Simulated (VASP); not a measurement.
**MgAs2C: single point with PBE**

MgAs2C:

```xyz
4
Lattice="3.0760 0.0000 0.0000 -1.5380 2.6639 0.0000 0.0000 0.0000 8.7288" Properties=species:S:1:pos:R:3 pbc="T T T"
Mg    0.0000    1.7759    0.7022
C     1.5380    0.8880    4.4992
As    0.0000    1.7759    3.5872
As    1.5380    0.8880    6.4870
```

The cell was built by a generator and needn't be a form met in nature.

```
Program             : VASP 6.6.1
Task                : single point
Functional          : PBE
Potentials or basis : VASP PAW PBE potentials, release 64 (Mg, C, As)
Cutoff              : 520 eV
k mesh              : 6 × 6 × 2
Occupations         : fermi-dirac, width 0.02 eV
Spin                : no spin polarisation
```

```json
{
 "Pressure": "2.4 GPa",
 "Largest force": "0.400 eV/Å",
 "Band gap on the k mesh": "none (metal or under the smearing width)"
}
```

Forces on the atoms (eV/Å):
```
Mg   0.000  0.000 -0.008
C    0.000  0.000  0.256
As   0.000  0.000 -0.400
As   0.000  0.000  0.152
```

Stress tensor (GPa, compression positive):
```
2.81 0.00 0.00
0.00 2.81 0.00
0.00 0.00 1.48
```

Levels at points of the mesh, in eV from the Fermi level:
```tsv
k point	band 6	band 7	band 8	band 9	band 10	band 11
(0.00, 0.00, 0.00)	-2.08	-2.08	2.51	3.39	4.00	4.00
(0.50, 0.00, 0.00)	-4.24	-2.89	-0.05	0.77	1.89	2.11
(0.00, 0.00, 0.50)	-2.08	-1.39	0.79	2.95	4.00	4.00
(0.50, 0.00, 0.50)	-4.24	-2.77	-0.65	0.93	1.58	2.10
```

Wall time 9.4 s on 1 thread of Intel(R) Xeon(R) 6975P-C (Granite Rapids), with other jobs on the host, peak memory 0.19 GiB.

Caveat: the k mesh is coarse (spacing up to 0.39 Å⁻¹), so the values aren't converged.
